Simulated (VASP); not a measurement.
Input of a VASP 6.6.1 run:

INCAR

```
PREC = Accurate
ENCUT = 520
EDIFF = 1E-6
ISMEAR = 0
SIGMA = 0.1
LREAL = F
LASPH = T
NELM = 80
ALGO = Normal
ISIF = 2
LWAVE = F
LCHARG = F
GGA = PE
NBANDS = 47
```

The input KPOINTS:

```
regular mesh
0
Gamma
  3 3 2
```

The input POSCAR:

```
Ba2Cd2Sb2SeF2
1.0
    4.6384960000      0.0533360000     -0.0510700000
    0.0533360000      4.6239670000     -0.0623700000
   -0.1086260000     -0.1326610000     10.3609690000
Ba Cd Sb F Se
2 2 2 2 1
Direct
    0.2507043657      0.2722297321      0.3591022655
    0.7257926046      0.7291303636      0.6417983771
    0.2609764928      0.6903479938      0.9988752089
    0.6789377213      0.2525510533      0.9857121432
    0.2615439008      0.3122569177      0.8080098021
    0.7313122877      0.7931199573      0.1895491638
    0.1884383765      0.7384654768      0.4963217861
    0.7684703129      0.1833058207      0.4751373702
    0.2428948970      0.1846462383      0.0692679448
```

Potentials or basis: VASP PAW PBE potentials, release 64 (Ba_sv, Cd, Sb, F, Se).

Run with:

```console
$ cat potpaw_PBE.64/Ba_sv/POTCAR potpaw_PBE.64/Cd/POTCAR potpaw_PBE.64/Sb/POTCAR potpaw_PBE.64/F/POTCAR potpaw_PBE.64/Se/POTCAR > POTCAR
$ mpirun -np 1 vasp_std > vasp.out
```

Problem. Predict the largest force.

Solution. 6.406 eV/Å.

Problem. Predict the pressure.

Solution. 13.9 GPa.

Problem. What does it give for the band gap on the k mesh?

Solution. None (metal or under the smearing width).

Forces in eV/Å, atoms in the order of the input:
```
Ba  -0.160 -0.264  0.915
Ba   0.267  0.480 -0.612
Cd  -0.619  0.939 -0.267
Cd   6.121  0.567 -1.639
Sb  -1.016 -0.481 -3.816
Sb   0.273 -0.615  0.329
F    0.533  0.150  0.373
F   -0.523  0.479  0.756
Se  -4.877 -1.255  3.960
```

Caveat: the k mesh is coarse (spacing up to 0.45 Å⁻¹), so the values aren't converged. Spin-orbit coupling is left out, which matters for the levels of Ba, Sb.

Cost: the PBE single point behind this (9 atoms in its input) took 2.6 min of wall time on one MPI rank of Intel Xeon Platinum 8488C (Sapphire Rapids). The host was shared with other jobs.
